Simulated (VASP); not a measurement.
# LiBeBO3 (P1) in VASP: single point with r2SCAN

Aim: the single point of LiBeBO3 with r2SCAN.

Everything below comes from runs of VASP 6.6.1. Logs are shortened: lines on timing, memory, paths and dates and some standing lists are left out, and cuts for length are marked.

## Step 1: The cell of the first run

The typed cell holds 12 atoms: a = 4.824 Å, b = 4.762 Å, c = 6.032 Å, α = 67.78°, β = 72.95°, γ = 60.46°.

## Step 2: Single point, r2SCAN

The input, POSCAR:

```
LiBeBO3
1.0
    4.8237200000     -0.0109590000     -0.0529230000
    2.3577180000      4.1370670000      0.0165080000
    1.8328200000      1.5591440000      5.5311270000
Li Be B O
2 2 2 6
Direct
    0.7419310000      0.1283320000      0.1477370000
    0.2494130000      0.8721980000      0.8464560000
    0.3454170000      0.7241070000      0.3465730000
    0.6304350000      0.2833790000      0.6624000000
    0.0876480000      0.3839950000      0.2571700000
    0.9406750000      0.5775790000      0.7321320000
    0.1343150000      0.6805180000      0.2041080000
    0.8993060000      0.2907190000      0.7833210000
    0.2878040000      0.0781320000      0.2710810000
    0.7057480000      0.8743440000      0.7343960000
    0.2672250000      0.5736180000      0.6595550000
    0.7917160000      0.4010010000      0.3492460000
```

The input, INCAR.step1:

```
PREC = Accurate
ENCUT = 520
ISMEAR = -1
SIGMA = 0.1
LREAL = F
LASPH = T
NELM = 80
NBANDS = 38
GGA = PE
ALGO = Normal
EDIFF = 1E-4
LWAVE = T
LCHARG = F
```

The input, INCAR.step2:

```
PREC = Accurate
ENCUT = 520
EDIFF = 1E-6
ISMEAR = -1
SIGMA = 0.1
LREAL = F
LASPH = T
NELM = 80
ALGO = Normal
ISIF = 2
LWAVE = F
LCHARG = T
METAGGA = R2SCAN
LMIXTAU = T
LELF = T
LVHAR = T
NBANDS = 38
ISTART = 1
```

The input, KPOINTS:

```
Automatic mesh
0
Gamma
  4 5 3
  0 0 0.5
```

Potentials or basis: VASP PAW PBE potentials, release 64 (Li_sv, Be, B, O).

The run is started by

```sh
$ cat potpaw_PBE.64/Li_sv/POTCAR potpaw_PBE.64/Be/POTCAR potpaw_PBE.64/B/POTCAR potpaw_PBE.64/O/POTCAR > POTCAR
$ cp INCAR.step1 INCAR
$ mpirun -np 1 vasp_std > vasp.out
$ cp INCAR.step2 INCAR
$ mpirun -np 1 vasp_std > vasp.out
```

OUTCAR:

```text
PREC = Accurate
   ENCUT = 520
   EDIFF = 1E-6
   ISMEAR = -1
   LREAL = F
   LASPH = T
   NELM = 80
   ISIF = 2
   METAGGA = R2SCAN
   ISTART = 1

 ion  position               nearest neighbor table
   1  0.742  0.128  0.148-   7 2.02   8 2.08   9 2.20  12 2.21
   2  0.249  0.872  0.846-   8 1.86   7 2.03  11 2.08  10 2.11
   3  0.345  0.724  0.347-   9 1.47   7 1.64  11 1.75  12 1.93   4 2.36
   4  0.630  0.283  0.662-  11 1.61   8 1.68  10 1.69  12 1.80   3 2.36
   5  0.088  0.384  0.257-   9 1.28  12 1.34   7 1.44
   6  0.941  0.578  0.732-  10 1.31   8 1.38  11 1.50
   7  0.134  0.681  0.204-   5 1.44   3 1.64   1 2.02   2 2.03
   8  0.899  0.291  0.783-   6 1.38   4 1.68   2 1.86   1 2.08
   9  0.288  0.078  0.271-   5 1.28   3 1.47   1 2.20
  10  0.706  0.874  0.734-   6 1.31   4 1.69   2 2.11
  11  0.267  0.574  0.660-   6 1.50   4 1.61   3 1.75   2 2.08
  12  0.792  0.401  0.349-   5 1.34   4 1.80   3 1.93   1 2.21

  LATTYP: Found a triclinic cell.
 ALAT       =     7.4170279623
 B/A-ratio  =     1.1957405855
 C/A-ratio  =     1.2118026758
 COS(alpha) =     0.0003733513
 COS(beta)  =     0.5035255316
 COS(gamma) =     0.8436718685

  Lattice vectors:

 A1 = (  -4.2988220000,   2.5888820000,  -5.4616960000)
 A2 = (  -1.9411040000,   6.7259490000,  -5.4451880000)
 A3 = (  -4.1905380000,  -5.6962110000,  -5.5476350000)

Analysis of symmetry for initial positions (statically):
=====================================================================
 Subroutine PRICEL returns:
 Original cell was already a primitive cell.

 Routine SETGRP: Setting up the symmetry group for a
 triclinic supercell.

 Subroutine GETGRP returns: Found  1 space group operations
 (whereof  1 operations were pure point group operations)
 out of a pool of  2 trial point group operations.

The static configuration has the point symmetry C_1 .

Analysis of symmetry for dynamics (positions and initial velocities):
=====================================================================
 Subroutine PRICEL returns:
 Original cell was already a primitive cell.

 Routine SETGRP: Setting up the symmetry group for a
 triclinic supercell.

 Subroutine GETGRP returns: Found  1 space group operations
 (whereof  1 operations were pure point group operations)
 out of a pool of  2 trial point group operations.

The dynamic configuration has the point symmetry C_1 .

 Subroutine INISYM returns: Found  1 space group operations
 (whereof  1 operations are pure point group operations),
 and found     1 'primitive' translations

----------------------------------------------------------------------------------------

                                     Primitive cell

  volume of cell :     110.6046

  direct lattice vectors                    reciprocal lattice vectors
     4.823720000 -0.010959000 -0.052923000     0.206654133 -0.117631433 -0.035319291
     2.357718000  4.137067000  0.016508000    -0.000197993  0.242102030 -0.068179422
     1.832820000  1.559144000  5.531127000     0.001977902 -0.001848091  0.180660524

  length of vectors
     4.824022759  4.761767534  6.031875749     0.240396624  0.251519116  0.180680803

  position of ions in fractional coordinates (direct lattice)
     0.741931000  0.128332000  0.147737000
     0.249413000  0.872198000  0.846456000
     0.345417000  0.724107000  0.346573000
     0.630435000  0.283379000  0.662400000
     0.087648000  0.383995000  0.257170000
     0.940675000  0.577579000  0.732132000
     0.134315000  0.680518000  0.204108000
     0.899306000  0.290719000  0.783321000
     0.287804000  0.078132000  0.271081000
     0.705748000  0.874344000  0.734396000
     0.267225000  0.573618000  0.659555000
     0.791716000  0.401001000  0.349246000

  ion indices of the primitive-cell ions
   primitive index   ion index
                 1           1
                 2           2
                 3           3
                 4           4
                 5           5
                 6           6
                 7           7
                 8           8
                 9           9
                10          10
                11          11
                12          12

----------------------------------------------------------------------------------------

 KPOINTS: Automatic mesh

Automatic generation of k-mesh.
 Grid dimensions read from file:
 generate k-points for:    4    5    3

 Generating k-lattice:

  Cartesian coordinates                     Fractional coordinates (reciprocal lattice)
     0.051663533 -0.029407858 -0.008829823     0.250000000 -0.000000000 -0.000000000
    -0.000039599  0.048420406 -0.013635884     0.000000000  0.200000000  0.000000000
     0.000659301 -0.000616030  0.060220175     0.000000000 -0.000000000  0.333333333

  Length of vectors
     0.060099156  0.050303823  0.060226934

  Shift w.r.t. Gamma in fractional coordinates (k-lattice)
     0.000000000  0.000000000  0.500000000

 Subroutine IBZKPT returns following result:
 ===========================================

 Found     31 irreducible k-points:

 Following reciprocal coordinates:
            Coordinates               Weight
 -0.000000  0.000000  0.166667      2.000000
  0.250000 -0.000000  0.166667      2.000000
  0.500000  0.000000  0.166667      2.000000
 -0.250000 -0.000000  0.166667      2.000000
  0.000000  0.200000  0.166667      2.000000
  0.250000  0.200000  0.166667      2.000000
[... 16 lines left out ...]
  0.500000 -0.000000  0.500000      1.000000
  0.000000  0.200000  0.500000      2.000000
 [... further k-points ...]
   k-points           NKPTS =     31   k-points in BZ     NKDIM =     31   number of bands    NBANDS=     38
   number of dos      NEDOS =    301   number of ions     NIONS =     12
   total plane-waves  NPLWV =  62208
   dimension x,y,z NGX =    36 NGY =   36 NGZ =   48
   dimension x,y,z NGXF=    72 NGYF=   72 NGZF=   96
   ions per type =               2   2   2   6
   NGX,Y,Z   is equivalent  to a cutoff of  12.41, 12.57, 13.23 a.u.
   NGXF,Y,Z  is equivalent  to a cutoff of  24.81, 25.14, 26.46 a.u.
 SYSTEM =  unknown system
   PREC   = accura    normal or accurate (medium, high low for compatibility)
   ISTART =      1    job   : 0-new  1-cont  2-samecut
   ICHARG =      0    charge: 1-file 2-atom 10-const
   ISPIN  =      1    spin polarized calculation?
   LNONCOLLINEAR =      F non collinear calculations
   LSORBIT =      F    spin-orbit coupling
   LASPH  =      T    aspherical Exc in radial PAW
   ENCUT  =  520.0 eV  38.22 Ry    6.18 a.u.   8.97  8.85 11.22*2*pi/ulx,y,z
   NELM   =     80;   NELMIN=  2; NELMDL=  0     # of ELM steps
   EDIFF  = 0.1E-05   stopping-criterion for ELM
   LREAL  =      F    real-space projection
[... 7 lines left out ...]
   TEBEG  =    0.0;   TEEND  =   0.0 temperature during run
   PSTRESS=    0.0 pullay stress
   NELECT =      52.0000    total number of electrons
   NUPDOWN=      -1.0000    fix difference up-down
   EMIN   =  10.00;   EMAX   =-10.00  energy-range for DOS
   EFERMI =   0.00;   METHOD = LEGACY
   ISMEAR =    -1;   SIGMA  =   0.10  broadening in eV -4-tet -1-fermi 0-gaus
   EFERMI_NEDOS =   21; number of points for ismear=-14 and -15
   IALGO  =     38    algorithm
   IMIX   =      4    mixing-type and parameters
     AMIX     =   0.40;   BMIX     =  1.00
     AMIX_MAG =   1.60;   BMIX_MAG =  1.00
  volume/ion in A,a.u.               =       9.22        62.20
  Fermi-wavevector in a.u.,A,eV,Ry     =   1.272970  2.405565 22.047597  1.620453
  Thomas-Fermi vector in A             =   2.405819
   LORBIT       =      0    0 simple, 1 ext, 2 COOP (PROOUT), +10 PAW based schemes
   METAGGA = R2SCAN    functional components
   LHFCALC =     F    Hartree Fock is set to
   AEXX    =    0.0000 exact exchange contribution
   IVDW    =     0    specifies the selected vdW correction
   LEPSILON=     F    determine dielectric tensor
   LRPA    =     F    only Hartree local field effects (RPA)
 non-spin polarized calculation
  energy-cutoff  :      520.00
  volume of cell :      110.60
 maximum number of plane-waves:      2992
   NGX = 17   NGY = 17   NGZ = 23

 number of electron      52.0000003 magnetization

 Free energy of the ion-electron system (eV)
  ---------------------------------------------------
  ext. energy  EPLUGINS =         0.00000000
  ---------------------------------------------------
  free energy    TOTEN  =       -94.72825042 eV

  energy without entropy =      -94.72825042  energy(sigma->0) =      -94.72825042

 E-fermi :   3.4648     XC(G=0): -10.1668

 val. band max:        1.0745252101   @ k =   0.5000   0.4000   0.1667
 cond. band min:       6.8199488960   @ k =  -0.0000   0.0000   0.1667
 fundamental gap:      5.7454236859
 Fermi energy:         3.4647748938

 k-point     1 :      -0.0000    0.0000    0.1667
  band No.  band energies     occupation
      1     -43.8772      2.00000
      2     -43.2240      2.00000
      3     -19.5638      2.00000
      4     -19.0096      2.00000
      5     -17.7604      2.00000
      6     -17.5687      2.00000
[... 30 lines left out ...]
     37      13.5160      0.00000
     38      14.6616      0.00000

 k-point     2 :       0.2500   -0.0000    0.1667
  band No.  band energies     occupation
      1     -43.8771      2.00000
      2     -43.2240      2.00000
      3     -19.4763      2.00000
      4     -18.9591      2.00000
      5     -17.8914      2.00000
      6     -17.5742      2.00000
[... 30 lines left out ...]
     37      13.6755      0.00000
     38      14.9127      0.00000
[... 859 lines left out ...]
     37      13.9980      0.00000
     38      14.3762      0.00000

 k-point    24 :       0.0000    0.2000    0.5000
  band No.  band energies     occupation
      1     -43.8771      2.00000
      2     -43.2240      2.00000
      3     -19.4265      2.00000
      4     -19.0329      2.00000
      5     -17.8244      2.00000
      6     -17.6684      2.00000
[... 30 lines left out ...]
     37      13.7031      0.00000
     38      14.7460      0.00000

 [... further k-points ...]

------------------------ aborting loop because EDIFF is reached ----------------------------------------

  FORCE on cell =-STRESS in cart. coord.  units (eV):
  Direction    XX          YY          ZZ          XY          YZ          ZX
  --------------------------------------------------------------------------------------
  -------------------------------------------------------------------------------------
  Total       -5.3097378      2.2061886     -3.2514511     -4.3291851      0.1477866      0.6700463
  in kB      -76.9148749     31.9580226    -47.0993045    -62.7109550      2.1407809      9.7060403
  external PRESSURE =     -30.6853856 kB  Pullay stress =       0.0000000 kB

 VOLUME and BASIS-vectors are now :
 -----------------------------------------------------------------------------
  energy-cutoff  :      520.00
  volume of cell :      110.60
      direct lattice vectors                 reciprocal lattice vectors
     4.823720000 -0.010959000 -0.052923000     0.206654133 -0.117631433 -0.035319291
     2.357718000  4.137067000  0.016508000    -0.000197993  0.242102030 -0.068179422
     1.832820000  1.559144000  5.531127000     0.001977902 -0.001848091  0.180660524

 POSITION                                       TOTAL-FORCE (eV/Angst)
 -----------------------------------------------------------------------------------
      4.15221      0.75313      0.78001         0.052851     -0.098411      0.446553
      4.81090      4.92536      4.68305         0.409522     -0.396243     -0.214938
      4.00864      3.53225      1.91061        -0.151703     -1.282406      0.371272
      4.92323      2.19823      3.63513         1.098498     -1.493399     -0.715593
      1.79949      1.98862      1.42414        -0.161097      3.670938      1.285678
      7.24119      3.52067      4.00927         1.372334     -0.860409     -0.771277
      2.62646      3.13211      1.13307         0.026997     -1.789663     -0.234373
      6.45912      2.41418      4.28985        -0.075019      0.708938      0.496060
      2.06934      0.74274      1.48544         4.326662     -2.490857     -1.923936
      6.81180      4.75451      4.03912        -1.208933      2.532794      0.364672
      3.85029      3.39851      3.64341        -0.851095     -1.071327      0.189073
      5.40457      2.19482      1.89644        -4.839015      2.570045      0.706809
 -----------------------------------------------------------------------------------
    total drift:                                0.051430      0.029523      0.044110

  FREE ENERGIE OF THE ION-ELECTRON SYSTEM (eV)
  ---------------------------------------------------
  free  energy   TOTEN  =       -94.7282504234 eV

  energy  without entropy=      -94.7282504234  energy(sigma->0) =      -94.72825042
```

It took 9.8 min on 1 thread of AMD EPYC 7R13 (Zen 3), shared host; peak memory 0.28 GiB.

Results:

| Quantity | Value |
| --- | --- |
| Free energy | -94.7283 eV |
| Largest force | 5.525 eV/Å |
| Band gap on the k mesh | 5.75 eV (least direct gap 5.86 eV) |

Forces in eV/Å, atoms in the order of the input:
```
Li   0.053 -0.098  0.447
Li   0.410 -0.396 -0.215
Be  -0.152 -1.282  0.371
Be   1.098 -1.493 -0.716
B   -0.161  3.671  1.286
B    1.372 -0.860 -0.771
O    0.027 -1.790 -0.234
O   -0.075  0.709  0.496
O    4.327 -2.491 -1.924
O   -1.209  2.533  0.365
O   -0.851 -1.071  0.189
O   -4.839  2.570  0.707
```

Levels at points of the mesh, in eV from the valence-band top:
| k point | band 22 | band 23 | band 24 | band 25 | band 26 | band 27 | band 28 | band 29 | band 30 | band 31 |
| --- | --- | --- | --- | --- | --- | --- | --- | --- | --- | --- |
| (0.00, 0.00, 0.50) | -1.69 | -1.50 | -1.09 | -0.95 | -0.13 | 7.12 | 7.35 | 7.71 | 8.50 | 10.51 |
| (0.50, 0.00, 0.50) | -1.76 | -1.32 | -1.19 | -1.05 | -0.46 | 6.93 | 7.59 | 8.54 | 9.04 | 9.82 |

Caveat: the cutoff is under 1.25 times the usual one of these potentials, so pressure, stress and relaxed cells hold a basis-set (Pulay) error; the PAW data sets were made with another functional, which shifts forces and pressure a little; a shifted mesh leaves out Γ, where band edges can lie.
